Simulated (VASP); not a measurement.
Calculation: vdW-DF2, VASP's PBE PAW potentials (set 64) (plane waves; VASP).

The input files of a VASP run:

### POSCAR
```
TiSe2
1
    1.8362026875    -3.1803964258    -0.0000000000
    1.8362026875     3.1803964258     0.0000000000
    0.0000000000     0.0000000000     6.3818473138
Ti Se
1 2
Direct
  0.0000000000   0.0000000000   0.0000000000
  0.3333330000   0.6666670000   0.2429123929
  0.6666670000   0.3333330000   0.7570876071
```

**INCAR**
```
! general
SYSTEM   = TiSe2
PREC     = Accurate
ENCUT    = 520
LREAL    = .False.
LASPH    = .True.

! electronic loop
EDIFF    = 1E-7
NELM     = 100
ALGO     = Normal
LMAXMIX  = 4

! smearing
ISMEAR   = -5

! functional
GGA      = ML
LUSE_VDW = .True.
AGGAC    = 0.0
ZAB_VDW  = -1.8867

! ions
ISIF     = 2

! output
LWAVE    = .False.
LCHARG   = .True.
LORBIT   = 11
NEDOS    = 601

! other
LEFG     = .True.
```

### KPOINTS
```
Automatic mesh
0
Gamma
11 11 6
0 0 0
```

POTCAR, in this order: Ti_sv Se (PBE.64 set). Program: vasp_std.

**Question.** Predict the energy per atom (σ→0), band gap (on the k-mesh).

**Answer.** 
The energy per atom (σ→0) is -3.662 eV/atom and the band gap (on the k-mesh) is none (metal, semimetal or under 0.01 eV).

### OSZICAR
```
...
DAV:  16    -0.109857457570E+02    0.28950E-04   -0.94926E-06  3832   0.196E-02    0.267E-03
DAV:  17    -0.109857512603E+02   -0.55033E-05   -0.53214E-07  2712   0.601E-03    0.609E-04
DAV:  18    -0.109857514537E+02   -0.19346E-06   -0.16721E-08  1480   0.141E-03    0.329E-04
DAV:  19    -0.109857517114E+02   -0.25770E-06   -0.50735E-09  1504   0.712E-04    0.112E-04
DAV:  20    -0.109857518591E+02   -0.14767E-06   -0.19338E-09  1472   0.377E-04    0.374E-05
DAV:  21    -0.109857519701E+02   -0.11106E-06   -0.11118E-09  1504   0.251E-04    0.146E-05
DAV:  22    -0.109857519625E+02    0.76966E-08   -0.46096E-10  1424   0.151E-04
   1 F= -.10985752E+02 E0= -.10985752E+02  d E =0.000000E+00
```

The compound is TiSe2 in the 1T layered structure. It was relaxed first, which changed the volume by +14 %.
